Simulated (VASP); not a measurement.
# BiAs (R-3m) in VASP: single point with LDA

Aim: the single point of BiAs with LDA.

All numbers are computed with VASP 6.6.1; they aren't measurements. Logs are shortened: lines on timing, memory, paths and dates and some standing lists are left out, and cuts for length are marked.

### 1 The cell of the first run

The structure is trigonal, space group R-3m (No. 166). The conventional cell has a = 4.156 Å, b = 4.156 Å, c = 11.189 Å, α = 90.00°, β = 90.00°, γ = 120.00°. Bi (site symmetry -3m) has 6 As at 3.04 Å and 6 Bi at 4.16 Å within 4.2 Å. As (site symmetry -3m) has 6 Bi at 3.04 Å and 6 As at 4.16 Å within 4.2 Å.

### 2 Single point, LDA

Contents of INCAR:

```
PREC = Accurate ; ENCUT = 520
EDIFF = 1E-6 ; ISMEAR = 0
SIGMA = 0.1 ; LREAL = F
LASPH = T ; NELM = 60
ALGO = Normal ; ISIF = 2
LWAVE = F ; LCHARG = T
LELF = T ; LVHAR = T
NBANDS = 17
```

Contents of KPOINTS:

```
Automatic mesh
0
Gamma
  6 6 6
```

Contents of POSCAR:

```
BiAs
1.0
    2.0780800000      1.1997800000      3.7295800000
   -2.0780800000      1.1997800000      3.7295800000
    0.0000000000     -2.3995600000      3.7295800000
Bi As
1 1
Direct
    0.5000000000      0.5000000000      0.5000000000
    0.0000000000      0.0000000000      0.0000000000
```

Potentials or basis: VASP PAW LDA potentials, release 64 (Bi_d, As).

Run with:

```
> cat potpaw_LDA.64/Bi_d/POTCAR potpaw_LDA.64/As/POTCAR > POTCAR
> mpirun -np 1 vasp_std > vasp.out
```

OUTCAR:

```text
PREC = Accurate
   ENCUT = 520
   EDIFF = 1E-6
   ISMEAR = 0
   LREAL = F
   LASPH = T
   NELM = 60
   ISIF = 2

 ion  position               nearest neighbor table
   1  0.500  0.500  0.500-   2 3.04   2 3.04   2 3.04   2 3.04   2 3.04   2 3.04
   2  0.000  0.000  0.000-   1 3.04   1 3.04   1 3.04   1 3.04   1 3.04   1 3.04

  LATTYP: Found a trigonal (rhomboedric) cell.
 ALAT       =     4.4348230530
 COS(alpha) =     0.5608610814

  Lattice vectors:

 A1 = (   2.0780800000,   1.1997800000,   3.7295800000)
 A2 = (  -2.0780800000,   1.1997800000,   3.7295800000)
 A3 = (   0.0000000000,  -2.3995600000,   3.7295800000)

Analysis of symmetry for initial positions (statically):
=====================================================================
 Subroutine PRICEL returns:
 Original cell was already a primitive cell.

 Routine SETGRP: Setting up the symmetry group for a
 trigonal (rhombohedral) supercell.

 Subroutine GETGRP returns: Found 12 space group operations
 (whereof 12 operations were pure point group operations)
 out of a pool of 12 trial point group operations.

The static configuration has the point symmetry D_3d.

Analysis of symmetry for dynamics (positions and initial velocities):
=====================================================================
 Subroutine PRICEL returns:
 Original cell was already a primitive cell.

 Routine SETGRP: Setting up the symmetry group for a
 trigonal (rhombohedral) supercell.

 Subroutine GETGRP returns: Found 12 space group operations
 (whereof 12 operations were pure point group operations)
 out of a pool of 12 trial point group operations.

The dynamic configuration has the point symmetry D_3d.

 Subroutine INISYM returns: Found 12 space group operations
 (whereof 12 operations are pure point group operations),
 and found     1 'primitive' translations

----------------------------------------------------------------------------------------

                                     Primitive cell

  volume of cell :      55.7924

  direct lattice vectors                    reciprocal lattice vectors
     2.078080000  1.199780000  3.729580000     0.240606714  0.138914357  0.089375569
    -2.078080000  1.199780000  3.729580000    -0.240606714  0.138914357  0.089375569
     0.000000000 -2.399560000  3.729580000     0.000000000 -0.277828713  0.089375569

  length of vectors
     4.434823053  4.434823053  4.434823015     0.291850615  0.291850615  0.291850623

  position of ions in fractional coordinates (direct lattice)
     0.500000000  0.500000000  0.500000000
     0.000000000  0.000000000  0.000000000

  ion indices of the primitive-cell ions
   primitive index   ion index
                 1           1
                 2           2

----------------------------------------------------------------------------------------

 KPOINTS: Automatic mesh

Automatic generation of k-mesh.
 Grid dimensions read from file:
 generate k-points for:    6    6    6

 Generating k-lattice:

  Cartesian coordinates                     Fractional coordinates (reciprocal lattice)
     0.040101119  0.023152393  0.014895928     0.166666667  0.000000000  0.000000000
    -0.040101119  0.023152393  0.014895928     0.000000000  0.166666667  0.000000000
     0.000000000 -0.046304786  0.014895928     0.000000000  0.000000000  0.166666667

  Length of vectors
     0.048641769  0.048641769  0.048641770

  Shift w.r.t. Gamma in fractional coordinates (k-lattice)
     0.000000000  0.000000000  0.000000000

 Subroutine IBZKPT returns following result:
 ===========================================

 Found     32 irreducible k-points:

 Following reciprocal coordinates:
            Coordinates               Weight
  0.000000  0.000000  0.000000      1.000000
  0.166667 -0.000000  0.000000      6.000000
  0.333333 -0.000000  0.000000      6.000000
  0.500000  0.000000  0.000000      3.000000
  0.166667  0.166667  0.000000      6.000000
  0.333333  0.166667  0.000000     12.000000
[... 16 lines left out ...]
  0.500000  0.500000  0.166667      6.000000
 -0.333333  0.500000  0.166667     12.000000
 [... further k-points ...]
   k-points           NKPTS =     32   k-points in BZ     NKDIM =     32   number of bands    NBANDS=     17
   number of dos      NEDOS =    301   number of ions     NIONS =      2
   total plane-waves  NPLWV =  46656
   dimension x,y,z NGX =    36 NGY =   36 NGZ =   36
   dimension x,y,z NGXF=    72 NGYF=   72 NGZF=   72
   ions per type =               1   1
   NGX,Y,Z   is equivalent  to a cutoff of  13.50, 13.50, 13.50 a.u.
   NGXF,Y,Z  is equivalent  to a cutoff of  26.99, 26.99, 26.99 a.u.
 SYSTEM =  unknown system
   PREC   = accura    normal or accurate (medium, high low for compatibility)
   ISTART =      0    job   : 0-new  1-cont  2-samecut
   ICHARG =      2    charge: 1-file 2-atom 10-const
   ISPIN  =      1    spin polarized calculation?
   LNONCOLLINEAR =      F non collinear calculations
   LSORBIT =      F    spin-orbit coupling
   LASPH  =      T    aspherical Exc in radial PAW
   ENCUT  =  520.0 eV  38.22 Ry    6.18 a.u.   8.25  8.25  8.25*2*pi/ulx,y,z
   NELM   =     60;   NELMIN=  2; NELMDL= -5     # of ELM steps
   EDIFF  = 0.1E-05   stopping-criterion for ELM
   LREAL  =      F    real-space projection
   EDIFFG = 0.1E-04   stopping-criterion for IOM
   NSW    =      0    number of steps for IOM
   IBRION =     -1    ionic relax: 0-MD 1-quasi-New 2-CG
   NFREE  =      0    steps in history (QN), initial steepest desc. (CG)
   ISIF   =      2    stress and relaxation
   ISYM   =      2    0-nonsym 1-usesym 2-fastsym
   POTIM  = 0.5000    time-step for ionic-motion
   TEBEG  =    0.0;   TEEND  =   0.0 temperature during run
   PSTRESS=    0.0 pullay stress
   NELECT =      20.0000    total number of electrons
   NUPDOWN=      -1.0000    fix difference up-down
   EMIN   =  10.00;   EMAX   =-10.00  energy-range for DOS
   EFERMI =   0.00;   METHOD = LEGACY
   ISMEAR =     0;   SIGMA  =   0.10  broadening in eV -4-tet -1-fermi 0-gaus
   EFERMI_NEDOS =   21; number of points for ismear=-14 and -15
   IALGO  =     38    algorithm
   IMIX   =      4    mixing-type and parameters
     AMIX     =   0.40;   BMIX     =  1.00
     AMIX_MAG =   1.60;   BMIX_MAG =  1.00
  volume/ion in A,a.u.               =      27.90       188.25
  Fermi-wavevector in a.u.,A,eV,Ry     =   1.162947  2.197651 18.401132  1.352445
  Thomas-Fermi vector in A             =   2.299502
   LORBIT       =      0    0 simple, 1 ext, 2 COOP (PROOUT), +10 PAW based schemes
   GGA     = CA    functional components
   LHFCALC =     F    Hartree Fock is set to
   AEXX    =    0.0000 exact exchange contribution
   IVDW    =     0    specifies the selected vdW correction
   LEPSILON=     F    determine dielectric tensor
   LRPA    =     F    only Hartree local field effects (RPA)
 non-spin polarized calculation
 Gauss-broadening in eV      SIGMA  =   0.10
  energy-cutoff  :      520.00
  volume of cell :       55.79
 maximum number of plane-waves:      1525
 NGX is ok and might be reduce to    36
   NGX = 17   NGY = 17   NGZ = 17

 number of electron      19.9999996 magnetization

 Free energy of the ion-electron system (eV)
  ---------------------------------------------------
  ext. energy  EPLUGINS =         0.00000000
  ---------------------------------------------------
  free energy    TOTEN  =        -9.81301427 eV

  energy without entropy =       -9.80736595  energy(sigma->0) =       -9.81019011

 E-fermi :   5.7911     XC(G=0): -10.0797

 val. band max:        5.7658963616   @ k =  -0.1667   0.5000   0.1667
 cond. band min:       5.8265286905   @ k =  -0.3333   0.5000   0.3333
 fundamental gap:      0.0606323289
 Fermi energy:         5.7911260775

 k-point     1 :       0.0000    0.0000    0.0000
  band No.  band energies     occupation
      1     -17.1483      2.00000
      2     -17.1483      2.00000
      3     -17.1435      2.00000
      4     -17.1368      2.00000
      5     -17.1368      2.00000
      6      -7.6878      2.00000
[... 9 lines left out ...]
     16      12.0993      0.00000
     17      13.4584      0.00000

 k-point     2 :       0.1667   -0.0000    0.0000
  band No.  band energies     occupation
      1     -17.1501      2.00000
      2     -17.1443      2.00000
      3     -17.1396      2.00000
      4     -17.1372      2.00000
      5     -17.1368      2.00000
      6      -7.3787      2.00000
[... 9 lines left out ...]
     16      12.7601      0.00000
     17      15.2703      0.00000

 k-point     3 :       0.3333   -0.0000    0.0000
  band No.  band energies     occupation
      1     -17.1554      2.00000
      2     -17.1452      2.00000
      3     -17.1391      2.00000
      4     -17.1294      2.00000
      5     -17.1281      2.00000
      6      -6.4762      2.00000
[... 9 lines left out ...]
     16      14.5199      0.00000
     17      16.9430      0.00000

 k-point     4 :       0.5000    0.0000    0.0000
  band No.  band energies     occupation
      1     -17.1582      2.00000
      2     -17.1470      2.00000
      3     -17.1394      2.00000
      4     -17.1247      2.00000
      5     -17.1224      2.00000
      6      -5.2617      2.00000
[... 9 lines left out ...]
     16      16.4829      0.00000
     17      16.5569      0.00000
[... 343 lines left out ...]
      1     -17.1584      2.00000
      2     -17.1426      2.00000
      3     -17.1418      2.00000
      4     -17.1255      2.00000
      5     -17.1238      2.00000
      6      -5.8061      2.00000
[... 9 lines left out ...]
     16      15.6093      0.00000
     17      16.3786      0.00000

 k-point    23 :       0.5000    0.5000    0.1667
  band No.  band energies     occupation
      1     -17.1649      2.00000
      2     -17.1457      2.00000
      3     -17.1372      2.00000
      4     -17.1230      2.00000
      5     -17.1226      2.00000
      6      -5.5644      2.00000
[... 9 lines left out ...]
     16      16.4858      0.00000
     17      16.9442      0.00000

 k-point    24 :      -0.3333    0.5000    0.1667
  band No.  band energies     occupation
      1     -17.1633      2.00000
      2     -17.1429      2.00000
      3     -17.1390      2.00000
      4     -17.1267      2.00000
      5     -17.1184      2.00000
      6      -5.0922      2.00000
[... 9 lines left out ...]
     16      16.8770      0.00000
     17      17.9086      0.00000

 [... further k-points ...]

------------------------ aborting loop because EDIFF is reached ----------------------------------------

  FORCE on cell =-STRESS in cart. coord.  units (eV):
  Direction    XX          YY          ZZ          XY          YZ          ZX
  --------------------------------------------------------------------------------------
  -------------------------------------------------------------------------------------
  Total       -1.2665776     -1.2665775     -2.7529363      0.0000000      0.0000000      0.0000000
  in kB      -36.3720129    -36.3720100    -79.0554255      0.0000000      0.0000000      0.0000000
  external PRESSURE =     -50.5998161 kB  Pullay stress =       0.0000000 kB

 VOLUME and BASIS-vectors are now :
 -----------------------------------------------------------------------------
  energy-cutoff  :      520.00
  volume of cell :       55.79
      direct lattice vectors                 reciprocal lattice vectors
     2.078080000  1.199780000  3.729580000     0.240606714  0.138914357  0.089375569
    -2.078080000  1.199780000  3.729580000    -0.240606714  0.138914357  0.089375569
     0.000000000 -2.399560000  3.729580000     0.000000000 -0.277828713  0.089375569

 POSITION                                       TOTAL-FORCE (eV/Angst)
 -----------------------------------------------------------------------------------
      0.00000      0.00000      5.59437         0.000000      0.000000     -0.000000
      0.00000      0.00000      0.00000        -0.000000     -0.000000      0.000000
 -----------------------------------------------------------------------------------
    total drift:                               -0.000000     -0.000000      0.000000

  FREE ENERGIE OF THE ION-ELECTRON SYSTEM (eV)
  ---------------------------------------------------
  free  energy   TOTEN  =        -9.8130142699 eV

  energy  without entropy=       -9.8073659462  energy(sigma->0) =       -9.81019011
```

Run time: 16 s. Hardware: 1 thread of Intel Xeon 6975P-C (Granite Rapids), shared host; peak memory 0.18 GiB.

What came out:

| Quantity | Value |
| --- | --- |
| Free energy | -9.8130 eV |
| Pressure | -5.1 GPa |
| Band gap on the k mesh | zero (bands 10 and 11 overlap by 0.45 eV) |

Caveat: the stress differs between the axes, so the cell is off its rest shape; spin-orbit coupling is left out, which moves the levels of the heavy elements.
